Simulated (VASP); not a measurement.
A convergence study with VASP on CoH (space group Fm-3m): one setting is varied, all else stays as given below, so the limit is that of these other settings. Each run relaxes cell and ions from the cell shown.

```
CoH
1.0
    0.00000     1.84296     1.84296
    1.84296     0.00000     1.84296
    1.84296     1.84296     0.00000
Co H
1 1
Direct
  0.00000   0.00000   0.00000
  0.50000   0.50000   0.50000
```

Level of theory: PBEsol GGA, VASP's PBE PAW potentials (set 64) (plane waves; VASP). The tightest run used: 550 eV cut-off, 22×22×22 Γ-centred mesh, first-order Methfessel-Paxton smearing of 0.10 eV, potentials Co H.

Q: The settings run are 2×2×2 mesh; 3×3×3 mesh; 4×4×4 mesh; 5×5×5 mesh; 6×6×6 mesh; 7×7×7 mesh; 8×8×8 mesh; 9×9×9 mesh; 10×10×10 mesh; 11×11×11 mesh; 12×12×12 mesh; 13×13×13 mesh; 15×15×15 mesh; 16×16×16 mesh; 17×17×17 mesh; 18×18×18 mesh; 19×19×19 mesh; 20×20×20 mesh; 21×21×21 mesh; 22×22×22 mesh. From which on does the relaxed volume stay within 0.1 Å³/atom of the tightest run?

A: From 3×3×3 mesh on: it is off by 0.035 there and by no more than 0.1 in any finer run, while 2×2×2 mesh is off by 0.594.
```
setting        relaxed volume (Å³/atom)  E (eV/atom)  moment (μB)  irreducible k-points  difference judged (Å³/atom)
-------------  ------------------------  -----------  -----------  --------------------  ---------------------------
2×2×2 mesh                        6.663      -5.0975        2.000                     3                        0.594
3×3×3 mesh                        6.105      -5.5391        1.111                     4                        0.035
4×4×4 mesh                        6.031      -5.5707        0.880                     8                        0.039
5×5×5 mesh                        6.150      -5.5830        1.426                    10                        0.080
6×6×6 mesh                        6.142      -5.5663        1.311                    16                        0.072
7×7×7 mesh                        6.064      -5.5902        1.161                    20                        0.006
8×8×8 mesh                        6.078      -5.5768        1.129                    29                        0.008
9×9×9 mesh                        6.051      -5.5792        1.076                    35                        0.019
10×10×10 mesh                     6.083      -5.5792        1.178                    47                        0.013
11×11×11 mesh                     6.081      -5.5792        1.177                    56                        0.011
12×12×12 mesh                     6.074      -5.5807        1.148                    72                        0.004
13×13×13 mesh                     6.066      -5.5799        1.118                    84                        0.004
15×15×15 mesh                     6.066      -5.5804        1.118                   120                        0.004
16×16×16 mesh                     6.076      -5.5800        1.150                   145                        0.006
17×17×17 mesh                     6.066      -5.5796        1.111                   165                        0.004
18×18×18 mesh                     6.065      -5.5807        1.117                   195                        0.005
19×19×19 mesh                     6.069      -5.5795        1.124                   220                        0.001
20×20×20 mesh                     6.070      -5.5797        1.131                   256                        0.000
21×21×21 mesh                     6.072      -5.5801        1.139                   286                        0.002
22×22×22 mesh                     6.070      -5.5798        1.130                   328                        0.000
```

Left out are rungs that failed or repeat a setting and relaxations that didn't move; long series are thinned to 24 rows.

The structure comes from a computed database's CoH entry (Fm-3m); how it stands against other phases isn't given here. The spin order is the one that the start imposed; others were not tried in this run.
